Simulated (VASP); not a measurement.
# BaLiCl3 (Pm-3m) in VASP: further runs, part 2 of 2

VASP 6.6.1. The steps go on from the part before.

### Step 3. Vibrations by perturbation theory, PBE

This run uses another cell than the first one, of 23.51 Å³/atom.

File INCAR:

```
SYSTEM = BaLiCl3
PREC = Accurate
ENCUT = 520
EDIFF = 1E-8
ISMEAR = 0
SIGMA = 0.01
LREAL = .FALSE.
LASPH = .TRUE.
NELM = 100
ALGO = Normal
ISIF = 2
LWAVE = .FALSE.
LCHARG = .FALSE.
GGA = PE
IBRION = 8
NSW = 1
LEPSILON = .TRUE.
```

File KPOINTS:

```
regular mesh
0
G
  4 4 4
  0 0 0
```

File POSCAR:

```
BaLiCl3
1.0
    4.8987662348      0.0000000000      0.0000000000
    0.0000000000      4.8987662348      0.0000000000
    0.0000000000      0.0000000000      4.8987662348
Ba Li Cl
1 1 3
Direct
    0.0000000000      0.0000000000      0.0000000000
    0.5000000000      0.5000000000      0.5000000000
    0.0000000000      0.5000000000      0.5000000000
    0.5000000000      0.5000000000      0.0000000000
    0.5000000000      0.0000000000      0.5000000000
```

Potentials or basis: VASP PAW PBE potentials, release 64 (Ba_sv, Li_sv, Cl).

On the command line:

```console
$ cat potpaw_PBE.64/Ba_sv/POTCAR potpaw_PBE.64/Li_sv/POTCAR potpaw_PBE.64/Cl/POTCAR > POTCAR
$ mpirun -np 1 vasp_std > vasp.out
```

OUTCAR:

```text
SYSTEM = BaLiCl3
   PREC = Accurate
   ENCUT = 520
   EDIFF = 1E-8
   ISMEAR = 0
   LREAL = .FALSE.
   LASPH = .TRUE.
   NELM = 100
   ISIF = 2
   GGA = PE
   IBRION = 8
   NSW = 1
   LEPSILON = .TRUE.

 ion  position               nearest neighbor table
   1  0.000  0.000  0.000-   3 3.46   4 3.46   5 3.46   3 3.46   5 3.46   3 3.46   4 3.46   3 3.46
                             4 3.46   5 3.46   5 3.46   4 3.46
   2  0.500  0.500  0.500-   3 2.45   4 2.45   5 2.45   4 2.45   5 2.45   3 2.45
   3  0.000  0.500  0.500-   2 2.45   2 2.45   1 3.46   1 3.46   1 3.46   1 3.46
   4  0.500  0.500  0.000-   2 2.45   2 2.45   1 3.46   1 3.46   1 3.46   1 3.46
   5  0.500  0.000  0.500-   2 2.45   2 2.45   1 3.46   1 3.46   1 3.46   1 3.46

  LATTYP: Found a simple cubic cell.
 ALAT       =     4.8987662348

  Lattice vectors:

 A1 = (   4.8987662348,   0.0000000000,   0.0000000000)
 A2 = (   0.0000000000,   4.8987662348,   0.0000000000)
 A3 = (   0.0000000000,   0.0000000000,   4.8987662348)

Analysis of symmetry for initial positions (statically):
=====================================================================
 Subroutine PRICEL returns:
 Original cell was already a primitive cell.

 Routine SETGRP: Setting up the symmetry group for a
 simple cubic supercell.

 Subroutine GETGRP returns: Found 48 space group operations
 (whereof 48 operations were pure point group operations)
 out of a pool of 48 trial point group operations.

The static configuration has the point symmetry O_h .

Analysis of symmetry for dynamics (positions and initial velocities):
=====================================================================
 Subroutine PRICEL returns:
 Original cell was already a primitive cell.

 Routine SETGRP: Setting up the symmetry group for a
 simple cubic supercell.

 Subroutine GETGRP returns: Found 48 space group operations
 (whereof 48 operations were pure point group operations)
 out of a pool of 48 trial point group operations.

The dynamic configuration has the point symmetry O_h .

 Subroutine INISYM returns: Found 48 space group operations
 (whereof 48 operations are pure point group operations),
 and found     1 'primitive' translations

----------------------------------------------------------------------------------------
[... 482 lines left out ...]
  x     0.00000     0.00000     0.00000     0.00000     0.00000     0.00000
  y     0.00000     0.00000     0.00000     0.00000     0.00000     0.00000
  z     0.00000     0.00000     0.00000     0.00000     0.00000     0.00000

 BORN EFFECTIVE CHARGES (including local field effects) (in |e|, cummulative output)
 ---------------------------------------------------------------------------------
 ion    1
    1     2.88308     0.00000    -0.00000
    2     0.00000     2.88308     0.00000
    3    -0.00000    -0.00000     2.88308
 ion    2
    1     1.14004    -0.00000    -0.00000
    2    -0.00000     1.14004    -0.00000
    3    -0.00000    -0.00000     1.14004
 ion    3
    1    -1.25492     0.00000    -0.00000
    2     0.00000    -1.38410    -0.00000
    3     0.00000    -0.00000    -1.38410
 ion    4
    1    -1.38410    -0.00000    -0.00000
    2    -0.00000    -1.38410    -0.00000
    3    -0.00000    -0.00000    -1.25492
 ion    5
    1    -1.38410     0.00000     0.00000
    2     0.00000    -1.25492     0.00000
    3     0.00000    -0.00000    -1.38410

 INTERNAL STRAIN TENSOR FOR ION    5 for displacements in x,y,z  (eV/Angst):
          X           Y           Z          XY          YZ          ZX
  --------------------------------------------------------------------------------
  x     0.00000     0.00000     0.00000     0.00000     0.00000     0.00000
  y     0.00000     0.00000     0.00000     0.00000     0.00000     0.00000
  z     0.00000     0.00000     0.00000     0.00000     0.00000     0.00000

 SECOND DERIVATIVES (NOT SYMMETRIZED)
 ------------------------------------
               1X          1Y          1Z          2X          2Y          2Z          3X          3Y          3Z          4X          4Y          4Z          5X          5Y          5Z
  1X    -0.217172   -0.000000    0.000000    0.198499    0.000000   -0.000000    0.119232    0.000000   -0.000000   -0.050280    0.000000    0.000000   -0.050280   -0.000000   -0.000000
  1Y    -0.000000   -0.217172   -0.000000    0.000000    0.198499   -0.000000   -0.000000   -0.050280    0.000000    0.000000   -0.050280    0.000000    0.000000    0.119232   -0.000000
  1Z    -0.000000   -0.000000   -0.217172    0.000000    0.000000    0.198499   -0.000000    0.000000   -0.050280    0.000000    0.000000    0.119232    0.000000   -0.000000   -0.050280
  2X     0.254260    0.000000   -0.000000   -2.008520    0.000000   -0.000000    1.311634    0.000000    0.000000    0.221313    0.000000    0.000000    0.221313   -0.000000   -0.000000
  2Y     0.000000    0.254260   -0.000000    0.000000   -2.008520   -0.000000   -0.000000    0.221313   -0.000000    0.000000    0.221313    0.000000    0.000000    1.311634   -0.000000
  2Z    -0.000000    0.000000    0.254260    0.000000    0.000000   -2.008520   -0.000000    0.000000    0.221313    0.000000    0.000000    1.311634    0.000000   -0.000000    0.221313
  3X     0.127558    0.000000    0.000000    1.516993    0.000000    0.000000   -4.725889    0.000000    0.000000    1.540669   -0.000000    0.000000    1.540669    0.000000    0.000000
  3Y     0.000000   -0.042834    0.000000    0.000000    0.069003    0.000000    0.000000   -1.276276    0.000000    0.000000   -0.288818    0.000000    0.000000    1.538924    0.000000
  3Z     0.000000    0.000000   -0.042834    0.000000    0.000000    0.069003    0.000000    0.000000   -1.276276    0.000000    0.000000    1.538924    0.000000    0.000000   -0.288818
  4X    -0.042834    0.000000    0.000000    0.069003    0.000000    0.000000    1.538924    0.000000    0.000000   -1.276276    0.000000    0.000000   -0.288818    0.000000    0.000000
  4Y     0.000000   -0.042834    0.000000    0.000000    0.069003    0.000000    0.000000   -0.288818    0.000000    0.000000   -1.276276    0.000000    0.000000    1.538924    0.000000
  4Z     0.000000    0.000000    0.127558    0.000000    0.000000    1.516993    0.000000   -0.000000    1.540669    0.000000    0.000000   -4.725889   -0.000000    0.000000    1.540669
  5X    -0.042834    0.000000    0.000000    0.069003    0.000000    0.000000    1.538924    0.000000    0.000000   -0.288818    0.000000    0.000000   -1.276276    0.000000    0.000000
  5Y    -0.000000    0.127558   -0.000000    0.000000    1.516993    0.000000    0.000000    1.540669    0.000000    0.000000    1.540669    0.000000    0.000000   -4.725889    0.000000
  5Z     0.000000    0.000000   -0.042834    0.000000    0.000000    0.069003    0.000000    0.000000   -0.288818    0.000000    0.000000    1.538924    0.000000    0.000000   -1.276276

 Eigenvectors and eigenvalues of the dynamical matrix
 ----------------------------------------------------

   1 f  =    8.963011 THz    56.316262 2PiTHz  298.973880 cm-1    37.068020 meV
             X         Y         Z           dx          dy          dz
      0.000000  0.000000  0.000000     0.003446   -0.017290    0.000000
      2.449383  2.449383  2.449383    -0.176143    0.883897   -0.000000
      0.000000  2.449383  2.449383     0.084001    0.035695   -0.000000
      2.449383  2.449383  0.000000    -0.007113    0.035695    0.000000
      2.449383  0.000000  2.449383    -0.007113   -0.421524   -0.000000
[... 105 lines left out ...]
  15 f/i=    0.104208 THz     0.654759 2PiTHz    3.476011 cm-1     0.430970 meV
             X         Y         Z           dx          dy          dz
      0.000000  0.000000  0.000000    -0.700888   -0.311124    0.006754
      2.449383  2.449383  2.449383    -0.139511   -0.061929    0.001344
      0.000000  2.449383  2.449383    -0.320227   -0.147917    0.003211
      2.449383  2.449383  0.000000    -0.333221   -0.147917    0.003086
      2.449383  0.000000  2.449383    -0.333221   -0.142149    0.003211

--------------------------------------------------------------------------------------------------------

 MACROSCOPIC STATIC DIELECTRIC TENSOR IONIC CONTRIBUTION
 ------------------------------------------------------
          77.423779     0.000000    -0.000000
           0.000000    77.423779     0.000000
          -0.000000     0.000000    77.423779
 ------------------------------------------------------

 ELASTIC MODULI CONTR FROM IONIC RELAXATION (kBar)
 Direction    XX          YY          ZZ          XY          YZ          ZX
 --------------------------------------------------------------------------------
 XX           0.0000      0.0000      0.0000      0.0000      0.0000      0.0000
 YY           0.0000      0.0000      0.0000      0.0000      0.0000      0.0000
 ZZ           0.0000      0.0000      0.0000      0.0000      0.0000      0.0000
 XY           0.0000      0.0000      0.0000      0.0000      0.0000      0.0000
 YZ           0.0000      0.0000      0.0000      0.0000      0.0000      0.0000
 ZX           0.0000      0.0000      0.0000      0.0000      0.0000      0.0000
 --------------------------------------------------------------------------------

 PIEZOELECTRIC TENSOR IONIC CONTR  for field in x, y, z        (C/m^2)
          XX          YY          ZZ          XY          YZ          ZX
  --------------------------------------------------------------------------------
  x     0.00000     0.00000     0.00000     0.00000     0.00000     0.00000
  y     0.00000     0.00000     0.00000     0.00000     0.00000     0.00000
  z     0.00000     0.00000     0.00000     0.00000     0.00000     0.00000
```

OSZICAR:

```text
N       E                     dE             d eps       ncg     rms          rms(c)
DAV:   1     0.248869525508E+03    0.24887E+03   -0.15447E+04   420   0.149E+03
DAV:   2     0.315915016361E+00   -0.24855E+03   -0.24334E+03   618   0.284E+02
DAV:   3    -0.196685020379E+02   -0.19984E+02   -0.19945E+02   612   0.842E+01
[... 343 lines left out ...]
RMM:  11    -0.203515558919E+00   -0.18040E-06    0.25438E-05  2640   0.536E-04    0.226E-04
RMM:  12    -0.203515921456E+00   -0.36254E-06    0.39830E-06  2675   0.329E-04    0.688E-05
RMM:  13    -0.203515947867E+00   -0.26412E-07    0.70130E-06  2699   0.202E-04    0.612E-05
RMM:  14    -0.203516002382E+00   -0.54514E-07    0.11916E-06  2602   0.139E-04    0.365E-05
RMM:  15    -0.203515943464E+00    0.58917E-07    0.20668E-06  2604   0.102E-04    0.116E-05
RMM:  16    -0.203515946848E+00   -0.33837E-08    0.51989E-08  2473   0.776E-05    0.312E-06
 Linear response finished
```

stdout:

```text
POSCAR found type information on POSCAR BaLiCl
 POSCAR found :  3 types and       5 ions
 scaLAPACK will be used
 LDA part: xc-table for (Slater+PW92), standard interpolation
 POSCAR, INCAR and KPOINTS ok, starting setup
 FFT: planning ... GRIDC
 FFT: planning ... GRID_SOFT
 FFT: planning ... GRID
[... 33 lines left out ...]
 first order change of Fermi-energy  -0.14872E-03
 force on displaced ion       2 direction 1 :  -2.009   0.000   0.000
 Born effective charge ion    2 direction 1 :   1.108   0.000   0.000
 Linear response progress:
 first order change of Fermi-energy   0.46346E-02
 force on displaced ion       3 direction 1 :  -4.726  -0.000   0.000
 Born effective charge ion    3 direction 1 :  -1.255   0.000   0.000
 Linear response progress:
 first order change of Fermi-energy   0.22702E-02
 force on displaced ion       3 direction 2 :   0.000  -1.276   0.000
 Born effective charge ion    3 direction 2 :   0.000  -1.384   0.000
 Born effective charges drift removed
 Linear response finished
```

Run time: 9.8 min. Hardware: 1 thread of Intel Xeon Platinum 8488C (Sapphire Rapids), shared host; peak memory 0.41 GiB.

Results:

```
Electronic dielectric tensor (diagonal)                 : 3.36
Born charges (mean of the diagonal)                     : Ba +2.88; Li +1.14; Cl -1.34 e
Highest phonon frequency at Γ, LO-TO splitting left out : 299 cm⁻¹
```

Phonon frequencies in cm⁻¹ (negative: imaginary):
```csv
q point,frequencies
"(0.000, 0.000, 0.000)",-3 -3 -3 30 30 30 87 87 87 191 191 191 299 299 299
```

Electronic dielectric tensor:
```
3.36 0.00 0.00
0.00 3.36 0.00
0.00 0.00 3.36
```

Born effective charge tensors (e):
atom 1, Ba
```
2.88 0.00 0.00
0.00 2.88 0.00
0.00 0.00 2.88
```
atom 2, Li
```
1.14 0.00 0.00
0.00 1.14 0.00
0.00 0.00 1.14
```
atom 3, Cl
```
-1.25  0.00  0.00
 0.00 -1.38  0.00
 0.00  0.00 -1.38
```
atom 4, Cl
```
-1.38  0.00  0.00
 0.00 -1.38  0.00
 0.00  0.00 -1.25
```
atom 5, Cl
```
-1.38  0.00  0.00
 0.00 -1.25  0.00
 0.00  0.00 -1.38
```

Caveat: the cutoff is under 1.25 times the usual one of these potentials, so pressure, stress and relaxed cells hold a basis-set (Pulay) error; spin-orbit coupling is left out, which moves the levels of the heavy elements.
